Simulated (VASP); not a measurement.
Method: PBE GGA, VASP's PBE PAW potentials (set 64) (plane waves; VASP 6.6.1).

A VASP calculation is set up with these files.

KPOINTS:
```
Regular mesh
0
Gamma
1 1 1
```

INCAR:
```
SYSTEM = LiZn36O36
PREC = Normal
ENCUT = 400
EDIFF = 1E-5
NELM = 100
ALGO = Fast
LREAL = Auto
LASPH = .TRUE.
ISMEAR = 0
SIGMA = 0.05
GGA = PE
LMAXMIX = 4
LWAVE = .FALSE.
LCHARG = .FALSE.
NELMIN = 4
ISYM = 0
NELECT = 651.0
ISPIN = 2
NUPDOWN = 1
MAGMOM = 73*0.0137
LORBIT = 10
IBRION = 2
ISIF = 2
NSW = 60
EDIFFG = -0.03
```

File POSCAR:
```
LiZn36O36
1.0
  4.9323206900  -8.5430313936   0.0000000000
  4.9323206900   8.5430313936   0.0000000000
  0.0000000000   0.0000000000  10.5847753959
Zn O Li
36 36 1
Direct
  0.2222220000   0.1111110000   0.2500000000
  0.1111110000   0.2222220000   0.0000000000
  0.2251520000   0.1150880000   0.7480440000
  0.1076480000   0.2211940000   0.4992570000
  0.2222220000   0.4444440000   0.2500000000
  0.1111110000   0.5555560000   0.0000000000
  0.2260270000   0.4436010000   0.7485920000
  0.1111110000   0.5555560000   0.5000000000
  0.2222220000   0.7777780000   0.2500000000
  0.1111110000   0.8888890000   0.0000000000
  0.2222220000   0.7777780000   0.7500000000
  0.1111110000   0.8888890000   0.5000000000
  0.5555560000   0.1111110000   0.2500000000
  0.4444440000   0.2222220000   0.0000000000
  0.5555560000   0.1111110000   0.7500000000
  0.4461120000   0.2185980000   0.4976930000
  0.5555560000   0.4444440000   0.2500000000
  0.4444440000   0.5555560000   0.0000000000
  0.5499300000   0.4401110000   0.7534730000
  0.4398020000   0.5552580000   0.4992950000
  0.5555560000   0.7777780000   0.2500000000
  0.4444440000   0.8888890000   0.0000000000
  0.5555560000   0.7777780000   0.7500000000
  0.4444440000   0.8888890000   0.5000000000
  0.8888890000   0.1111110000   0.2500000000
  0.7777780000   0.2222220000   0.0000000000
  0.8888890000   0.1111110000   0.7500000000
  0.7777780000   0.2222220000   0.5000000000
  0.8888890000   0.4444440000   0.2500000000
  0.7777780000   0.5555560000   0.0000000000
  0.8888890000   0.4444440000   0.7500000000
  0.7777780000   0.5555560000   0.5000000000
  0.8888890000   0.7777780000   0.2500000000
  0.7777780000   0.8888890000   0.0000000000
  0.8888890000   0.7777780000   0.7500000000
  0.7777780000   0.8888890000   0.5000000000
  0.2201960000   0.1095710000   0.4385070000
  0.1111110000   0.2222220000   0.1910000000
  0.2222220000   0.1111110000   0.9410000000
  0.1104540000   0.2162290000   0.6890080000
  0.2230370000   0.4445880000   0.4365480000
  0.1111110000   0.5555560000   0.1910000000
  0.2222220000   0.4444440000   0.9410000000
  0.1111110000   0.5555560000   0.6910000000
  0.2222220000   0.7777780000   0.4410000000
  0.1111110000   0.8888890000   0.1910000000
  0.2222220000   0.7777780000   0.9410000000
  0.1111110000   0.8888890000   0.6910000000
  0.5555560000   0.1111110000   0.4410000000
  0.4444440000   0.2222220000   0.1910000000
  0.5555560000   0.1111110000   0.9410000000
  0.4437570000   0.2168020000   0.6917010000
  0.5520270000   0.4441260000   0.4382520000
  0.4444440000   0.5555560000   0.1910000000
  0.5555560000   0.4444440000   0.9410000000
  0.4470010000   0.5578400000   0.6929260000
  0.5555560000   0.7777780000   0.4410000000
  0.4444440000   0.8888890000   0.1910000000
  0.5555560000   0.7777780000   0.9410000000
  0.4444440000   0.8888890000   0.6910000000
  0.8888890000   0.1111110000   0.4410000000
  0.7777780000   0.2222220000   0.1910000000
  0.8888890000   0.1111110000   0.9410000000
  0.7777780000   0.2222220000   0.6910000000
  0.8888890000   0.4444440000   0.4410000000
  0.7777780000   0.5555560000   0.1910000000
  0.8888890000   0.4444440000   0.9410000000
  0.7777780000   0.5555560000   0.6910000000
  0.8888890000   0.7777780000   0.4410000000
  0.7777780000   0.8888890000   0.1910000000
  0.8888890000   0.7777780000   0.9410000000
  0.7777780000   0.8888890000   0.6910000000
  0.3350620000   0.3360030000   0.5994460000
```

POTCAR, in this order: Zn O Li (PBE.64 set). Program: vasp_gam.

The run wrote:

OSZICAR:
```
...
RMM:   8    -0.317322721326E+03   -0.34800E-05   -0.57230E-05  1239   0.121E-02
   6 F= -.31732272E+03 E0= -.31731713E+03  d E =-.701574E-01  mag=     1.0000
       N       E                     dE             d eps       ncg     rms          rms(c)
DAV:   1    -0.317320534472E+03    0.21834E-02   -0.62062E+00  1728   0.466E+00    0.392E-01
RMM:   2    -0.317329600251E+03   -0.90658E-02   -0.10037E-01  1565   0.664E-01    0.299E-01
RMM:   3    -0.317330176386E+03   -0.57613E-03   -0.12680E-02  1569   0.238E-01    0.150E-01
RMM:   4    -0.317330109045E+03    0.67340E-04   -0.14066E-03  1577   0.890E-02    0.117E-01
RMM:   5    -0.317330049441E+03    0.59605E-04   -0.40363E-04  1563   0.462E-02    0.448E-02
RMM:   6    -0.317330058871E+03   -0.94303E-05   -0.11691E-04  1447   0.194E-02    0.270E-02
RMM:   7    -0.317330054603E+03    0.42682E-05   -0.22982E-05  1008   0.100E-02
   7 F= -.31733005E+03 E0= -.31732456E+03  d E =-.774906E-01  mag=     1.0000
       N       E                     dE             d eps       ncg     rms          rms(c)
DAV:   1    -0.317338460731E+03   -0.84019E-02   -0.97487E+00  1624   0.583E+00    0.471E-01
RMM:   2    -0.317350312637E+03   -0.11852E-01   -0.12923E-01  1565   0.784E-01    0.349E-01
RMM:   3    -0.317351112038E+03   -0.79940E-03   -0.16267E-02  1568   0.274E-01    0.176E-01
RMM:   4    -0.317351072808E+03    0.39230E-04   -0.18701E-03  1571   0.106E-01    0.116E-01
RMM:   5    -0.317351029790E+03    0.43018E-04   -0.48548E-04  1570   0.534E-02    0.475E-02
RMM:   6    -0.317351042130E+03   -0.12340E-04   -0.13451E-04  1506   0.220E-02    0.219E-02
RMM:   7    -0.317351038830E+03    0.33001E-05   -0.29481E-05  1035   0.113E-02
   8 F= -.31735104E+03 E0= -.31734474E+03  d E =-.209842E-01  mag=     1.0000
       N       E                     dE             d eps       ncg     rms          rms(c)
DAV:   1    -0.317348456557E+03    0.25856E-02   -0.63967E+00  1640   0.473E+00    0.382E-01
RMM:   2    -0.317356298591E+03   -0.78420E-02   -0.85372E-02  1565   0.637E-01    0.285E-01
RMM:   3    -0.317356819922E+03   -0.52133E-03   -0.10711E-02  1568   0.223E-01    0.144E-01
RMM:   4    -0.317356792550E+03    0.27372E-04   -0.12414E-03  1572   0.860E-02    0.938E-02
RMM:   5    -0.317356764360E+03    0.28189E-04   -0.32262E-04  1570   0.436E-02    0.391E-02
RMM:   6    -0.317356772829E+03   -0.84690E-05   -0.90353E-05  1441   0.179E-02
   9 F= -.31735677E+03 E0= -.31734981E+03  d E =-.267182E-01  mag=     1.0000
       N       E                     dE             d eps       ncg     rms          rms(c)
DAV:   1    -0.317357975774E+03   -0.12114E-02   -0.55802E+00  1648   0.447E+00    0.342E-01
RMM:   2    -0.317365323448E+03   -0.73477E-02   -0.79390E-02  1564   0.602E-01    0.235E-01
RMM:   3    -0.317365805412E+03   -0.48196E-03   -0.10046E-02  1568   0.217E-01    0.125E-01
RMM:   4    -0.317365778416E+03    0.26996E-04   -0.12011E-03  1572   0.828E-02    0.883E-02
RMM:   5    -0.317365743034E+03    0.35383E-04   -0.31326E-04  1568   0.411E-02    0.317E-02
RMM:   6    -0.317365751780E+03   -0.87467E-05   -0.90892E-05  1429   0.175E-02
  10 F= -.31736575E+03 E0= -.31735822E+03  d E =-.897895E-02  mag=     1.0000
       N       E                     dE             d eps       ncg     rms          rms(c)
DAV:   1    -0.317359877794E+03    0.58652E-02   -0.56490E+00  1648   0.450E+00    0.345E-01
RMM:   2    -0.317367355309E+03   -0.74775E-02   -0.80754E-02  1564   0.607E-01    0.237E-01
RMM:   3    -0.317367846327E+03   -0.49102E-03   -0.10225E-02  1568   0.220E-01    0.126E-01
RMM:   4    -0.317367820565E+03    0.25762E-04   -0.12344E-03  1573   0.841E-02    0.896E-02
RMM:   5    -0.317367784538E+03    0.36027E-04   -0.32074E-04  1568   0.416E-02    0.320E-02
RMM:   6    -0.317367793603E+03   -0.90652E-05   -0.93863E-05  1432   0.176E-02
  11 F= -.31736779E+03 E0= -.31735968E+03  d E =-.110208E-01  mag=     1.0000
       N       E                     dE             d eps       ncg     rms          rms(c)
DAV:   1    -0.317366856141E+03    0.92840E-03   -0.36020E+00  1624   0.361E+00    0.267E-01
RMM:   2    -0.317372632327E+03   -0.57762E-02   -0.63112E-02  1564   0.511E-01    0.145E-01
RMM:   3    -0.317372963667E+03   -0.33134E-03   -0.78605E-03  1568   0.191E-01    0.843E-02
RMM:   4    -0.317372950863E+03    0.12804E-04   -0.87583E-04  1580   0.682E-02    0.684E-02
RMM:   5    -0.317372909203E+03    0.41659E-04   -0.24969E-04  1540   0.343E-02    0.181E-02
RMM:   6    -0.317372915499E+03   -0.62955E-05   -0.65839E-05  1327   0.150E-02
  12 F= -.31737292E+03 E0= -.31736451E+03  d E =-.512190E-02  mag=     1.0000
       N       E                     dE             d eps       ncg     rms          rms(c)
DAV:   1    -0.317363620877E+03    0.92883E-02   -0.70754E+00  1616   0.506E+00    0.375E-01
RMM:   2    -0.317374967589E+03   -0.11347E-01   -0.12404E-01  1564   0.715E-01    0.205E-01
RMM:   3    -0.317375623016E+03   -0.65543E-03   -0.15493E-02  1568   0.268E-01    0.119E-01
RMM:   4    -0.317375596206E+03    0.26810E-04   -0.17187E-03  1580   0.956E-02    0.965E-02
RMM:   5    -0.317375514175E+03    0.82031E-04   -0.49684E-04  1566   0.485E-02    0.254E-02
RMM:   6    -0.317375526570E+03   -0.12395E-04   -0.12916E-04  1452   0.211E-02    0.227E-02
RMM:   7    -0.317375523301E+03    0.32686E-05   -0.32198E-05  1036   0.111E-02
  13 F= -.31737552E+03 E0= -.31736672E+03  d E =-.772970E-02  mag=     1.0000
       N       E                     dE             d eps       ncg     rms          rms(c)
DAV:   1    -0.317375296939E+03    0.22963E-03   -0.15279E+00  1640   0.236E+00    0.242E-01
RMM:   2    -0.317378955157E+03   -0.36582E-02   -0.39641E-02  1565   0.411E-01    0.171E-01
RMM:   3    -0.317379191129E+03   -0.23597E-03   -0.49643E-03  1568   0.151E-01    0.861E-02
RMM:   4    -0.317379170609E+03    0.20520E-04   -0.55892E-04  1611   0.534E-02    0.628E-02
RMM:   5    -0.317379146069E+03    0.24540E-04   -0.14088E-04  1514   0.271E-02    0.271E-02
RMM:   6    -0.317379149886E+03   -0.38171E-05   -0.42401E-05  1144   0.119E-02
  14 F= -.31737915E+03 E0= -.31737062E+03  d E =-.362659E-02  mag=     1.0000
       N       E                     dE             d eps       ncg     rms          rms(c)
DAV:   1    -0.317377398783E+03    0.17473E-02   -0.88715E-01  1624   0.180E+00    0.189E-01
RMM:   2    -0.317379560033E+03   -0.21613E-02   -0.23399E-02  1565   0.316E-01    0.133E-01
RMM:   3    -0.317379698681E+03   -0.13865E-03   -0.29256E-03  1568   0.116E-01    0.674E-02
RMM:   4    -0.317379687081E+03    0.11601E-04   -0.33436E-04  1599   0.416E-02    0.481E-02
RMM:   5    -0.317379673467E+03    0.13614E-04   -0.82921E-05  1431   0.211E-02    0.213E-02
RMM:   6    -0.317379675833E+03   -0.23661E-05   -0.26033E-05  1027   0.921E-03
  15 F= -.31737968E+03 E0= -.31737135E+03  d E =-.415253E-02  mag=     1.0000
       N       E                     dE             d eps       ncg     rms          rms(c)
DAV:   1    -0.317379640341E+03    0.33125E-04   -0.35366E-02  1752   0.358E-01    0.350E-02
RMM:   2    -0.317379719244E+03   -0.78903E-04   -0.85934E-04  1563   0.607E-02    0.239E-02
RMM:   3    -0.317379724441E+03   -0.51965E-05   -0.10776E-04  1393   0.222E-02    0.113E-02
RMM:   4    -0.317379724011E+03    0.42975E-06   -0.11497E-05   899   0.773E-03
  16 F= -.31737972E+03 E0= -.31737136E+03  d E =-.420071E-02  mag=     1.0000
       N       E                     dE             d eps       ncg     rms          rms(c)
DAV:   1    -0.317379926530E+03   -0.20209E-03   -0.59362E-01  1624   0.147E+00    0.118E-01
RMM:   2    -0.317380822219E+03   -0.89569E-03   -0.98800E-03  1565   0.207E-01    0.781E-02
RMM:   3    -0.317380874797E+03   -0.52578E-04   -0.12282E-03  1568   0.752E-02    0.421E-02
RMM:   4    -0.317380868400E+03    0.63971E-05   -0.13623E-04  1520   0.270E-02    0.285E-02
RMM:   5    -0.317380863086E+03    0.53136E-05   -0.36667E-05  1117   0.138E-02
  17 F= -.31738086E+03 E0= -.31737263E+03  d E =-.113908E-02  mag=     1.0000
```

**OUTCAR**
```
------------------------ aborting loop because EDIFF is reached ----------------------------------------
  FORCE on cell =-STRESS in cart. coord.  units (eV):
  Direction    XX          YY          ZZ          XY          YZ          ZX
  --------------------------------------------------------------------------------------
  Total        5.5782204      6.0413691      5.2455644      0.0056552     -0.0088183      0.0230488
  in kB       10.0191597     10.8510309      9.4216692      0.0101574     -0.0158386      0.0413984
  external PRESSURE =      10.0972866 kB  Pullay stress =       0.0000000 kB
  volume of cell :      892.02
      direct lattice vectors                 reciprocal lattice vectors
     4.932320690 -8.543031394  0.000000000     0.101372160 -0.058527234  0.000000000
     4.932320690  8.543031394  0.000000000     0.101372160  0.058527234  0.000000000
     0.000000000  0.000000000 10.584775396     0.000000000  0.000000000  0.094475316
  FREE ENERGIE OF THE ION-ELECTRON SYSTEM (eV)
  ---------------------------------------------------
  free  energy   TOTEN  =      -317.3808630860 eV

  energy  without entropy=     -317.3643912038  energy(sigma->0) =     -317.37262714

 total charge

# of ion       s       p       d       tot
------------------------------------------
    1        0.461   0.454   9.889  10.804
    2        0.463   0.459   9.891  10.812
    3        0.474   0.459   9.885  10.818
    4        0.480   0.471   9.888  10.839
    5        0.461   0.454   9.889  10.804
    6        0.464   0.460   9.891  10.815
    7        0.474   0.459   9.885  10.819
    8        0.463   0.454   9.889  10.806
    9        0.460   0.458   9.891  10.809
   10        0.464   0.460   9.891  10.815
   11        0.463   0.460   9.891  10.814
   12        0.463   0.454   9.889  10.806
   13        0.462   0.461   9.893  10.816
   14        0.463   0.458   9.891  10.812
   15        0.456   0.436   9.883  10.775
   16        0.480   0.471   9.888  10.840
   17        0.461   0.453   9.889  10.804
   18        0.463   0.459   9.891  10.813
   19        0.474   0.458   9.885  10.818
   20        0.480   0.471   9.888  10.839
   21        0.462   0.462   9.893  10.816
   22        0.462   0.456   9.890  10.809
   23        0.456   0.436   9.883  10.775
   24        0.465   0.467   9.894  10.826
   25        0.462   0.462   9.893  10.816
   26        0.462   0.456   9.890  10.809
   27        0.456   0.436   9.883  10.775
   28        0.465   0.467   9.894  10.826
   29        0.460   0.458   9.891  10.809
   30        0.464   0.460   9.891  10.815
   31        0.463   0.460   9.892  10.815
   32        0.463   0.454   9.889  10.806
   33        0.460   0.457   9.891  10.809
   34        0.462   0.456   9.890  10.809
   35        0.463   0.460   9.892  10.815
   36        0.465   0.467   9.895  10.827
   37        1.588   3.445   0.000   5.033
   38        1.583   3.457   0.000   5.040
   39        1.585   3.458   0.000   5.043
   40        1.584   3.447   0.000   5.031
   41        1.588   3.445   0.000   5.033
   42        1.582   3.460   0.000   5.042
   43        1.585   3.458   0.000   5.043
   44        1.583   3.464   0.000   5.046
   45        1.585   3.455   0.000   5.040
   46        1.582   3.460   0.000   5.042
   47        1.585   3.455   0.000   5.040
   48        1.583   3.464   0.000   5.046
   49        1.585   3.466   0.000   5.052
   50        1.583   3.457   0.000   5.040
   51        1.585   3.452   0.000   5.037
   52        1.584   3.447   0.000   5.031
   53        1.588   3.445   0.000   5.033
   54        1.583   3.457   0.000   5.040
   55        1.585   3.458   0.000   5.043
   56        1.584   3.447   0.000   5.031
   57        1.585   3.466   0.000   5.052
   58        1.582   3.461   0.000   5.042
   59        1.585   3.452   0.000   5.037
   60        1.583   3.451   0.000   5.034
   61        1.585   3.466   0.000   5.051
   62        1.582   3.461   0.000   5.042
   63        1.585   3.452   0.000   5.037
   64        1.583   3.451   0.000   5.034
   65        1.585   3.455   0.000   5.040
   66        1.582   3.459   0.000   5.042
   67        1.585   3.455   0.000   5.040
   68        1.583   3.464   0.000   5.047
   69        1.585   3.455   0.000   5.040
   70        1.582   3.461   0.000   5.042
   71        1.585   3.455   0.000   5.040
   72        1.583   3.451   0.000   5.035
   73        0.132   0.279   0.000   0.411
--------------------------------------------------
tot         73.879 141.176 356.033 571.088

 magnetization (x)

# of ion       s       p       d       tot
------------------------------------------
    1        0.005   0.000  -0.000   0.005
    2        0.006   0.002  -0.000   0.008
    3        0.005   0.000  -0.000   0.005
    4        0.010   0.002  -0.000   0.011
    5        0.005   0.000  -0.000   0.005
    6        0.006   0.002  -0.000   0.008
    7        0.005   0.000  -0.000   0.005
    8        0.008   0.002  -0.000   0.010
...
```
(Selected blocks of OUTCAR.)

CONTCAR:
```
LiZn36O36
   1.00000000000000
     4.9323206900000001   -8.5430313935999997    0.0000000000000000
     4.9323206900000001    8.5430313935999997    0.0000000000000000
     0.0000000000000000    0.0000000000000000   10.5847753958999995
  Zn              O               Li
    36    36     1
Direct
     0.2219070334845603    0.1106834589628805    0.2520334179420774
     0.1105373420509479    0.2217264969231395    0.0031121523849561
     0.2159031159813615    0.0978781082288585    0.7589739031153270
     0.0976055301523285    0.2154779601113579    0.4894442605745613
     0.2218642468290122    0.4444568048077907    0.2519251509083694
     0.1100926575948424    0.5564087554472470    0.0034728951298398
     0.2157239254839660    0.4505404007486694    0.7590883246512875
     0.1107388081175684    0.5553586398255412    0.4990583798808670
     0.2229080111235646    0.7780863845956595    0.2510007093920577
     0.1100598420230337    0.8867880383182009    0.0035058860671667
     0.2224659468097675    0.7776030289012988    0.7517419313862083
     0.1109207477793761    0.8888412171550674    0.4990591184099705
     0.5571016638369805    0.1095388440188092    0.2462717213110098
     0.4447724231794785    0.2216723542632658    0.0033908230013185
     0.5535738330135243    0.1128419024560719    0.7489680690992926
     0.4510339414219222    0.2148822128312145    0.4894403473432393
     0.5553937783641515    0.4443680050564033    0.2523151898116155
     0.4447284744315549    0.5560594139671642    0.0032770411336735
     0.5682142544185366    0.4503217321288868    0.7592571050365693
     0.4507354558370484    0.5690148132643698    0.4895745448103318
     0.5570047720091633    0.7806758893489896    0.2464074130078167
     0.4446561028991901    0.8888410819828367    0.9969491538360753
     0.5533298663165829    0.7730456629783307    0.7488898368291862
     0.4428395115208147    0.8879448051750486    0.5014184782638678
     0.8859337881958429    0.1095730858004340    0.2463505209527936
     0.7777908109949532    0.2219473053306694    0.9968792684038384
     0.8933947028477587    0.1130444238160879    0.7487960841768734
     0.7785292639672924    0.2235511675638200    0.5013889533093949
     0.8883695566817343    0.4436135286422118    0.2510618141384147
     0.7795485457084993    0.5563847647874691    0.0037018413300773
     0.8887264675068479    0.4439944620614091    0.7517866967177400
     0.7768769115270296    0.5551110139120008    0.4993064350616847
     0.8883559895170104    0.7780792984452692    0.2510587221710427
     0.7775999248084122    0.8890031198957721    0.9969120118777406
     0.8886343383549872    0.7776403978067310    0.7519086081220351
     0.7784965996047295    0.8879771881767491    0.5015183073287530
     0.2237130656661626    0.1141322871524971    0.4432601193839803
     0.1106088411054085    0.2218829818826013    0.1922936769207864
     0.2219752578226864    0.1102735362955459    0.9442250040092852
     0.1217761217805492    0.2273156981027287    0.6850827382062764
     0.2234599153151220    0.4428643044335328    0.4430571889459247
     0.1109011980072568    0.5554872890133055    0.1921173268170711
     0.2218808277292670    0.4446657088676008    0.9443373745431438
     0.1095081037498262    0.5567438002430636    0.6888416496574952
     0.2224956351430360    0.7778770988442851    0.4402354306795186
     0.1109480656533196    0.8887645872952488    0.1921559962791842
     0.2213248715994679    0.7772153906664909    0.9402577777793553
     0.1093870295141267    0.8854630815058105    0.6888518629107934
     0.5594480197682566    0.1069812228413392    0.4360985115758323
     0.4445400929870747    0.2218408705696654    0.1925325342316004
     0.5546372539546977    0.1119679491716566    0.9376062367671301
     0.4393496063800964    0.2269424593223819    0.6851318112728868
     0.5515873072438852    0.4423390255583501    0.4434958120797248
     0.4445165231627263    0.5559464883566204    0.1924385766837342
     0.5560788260420461    0.4445281481507345    0.9443863646569622
     0.4390076610494577    0.5446775841536413    0.6851797801069489
     0.5594572416759253    0.7853771638756106    0.4362589261128229
     0.4435184585065214    0.8883242136564167    0.1863368501294720
     0.5544693866726973    0.7755408767928176    0.9375262921962046
     0.4449664533991347    0.8888178519732920    0.6903320198835313
     0.8811691461953913    0.1069982421169397    0.4362192830104792
     0.7782831695536492    0.2230671430925326    0.1862921208029059
     0.8910172593461818    0.1120801633955628    0.9374284802000997
     0.7776404213861262    0.2214983566192848    0.6903251756683357
     0.8881852757428393    0.4438939498726066    0.4402929019285576
     0.7773496244213057    0.5553371671827452    0.1923785277807728
     0.8892384075940912    0.4453004735936351    0.9403195255965436
     0.7806818076938219    0.5568485721352532    0.6890114440397934
     0.8883927929809332    0.7775900306270891    0.4402664348978165
     0.7781018765901508    0.8884301576060132    0.1862996689547333
     0.8891694312377664    0.7771369190375066    0.9404122251606970
     0.7774675390696691    0.8889074257186504    0.6903979302862051
     0.3335862998649474    0.3329770125412150    0.6218133029263977
```

At this cut-off the stress carries a Pulay error, which pulls relaxed volumes low. The cell is charged, with a uniform compensating background. The supercell is sampled at Γ alone, which is coarse: total energies, pressure and levels can be off, energies of defects by several tenths of an eV.

The cell is a supercell with a defect, built from ZnO (wurtzite): Li_i, charge -2. Interstitial lithium is a donor, so the extra electrons fill conduction-band states spread over the whole cell, not a level bound to the defect: this is no true -2 state of the defect. The total moment of 1 μB is imposed by NUPDOWN.
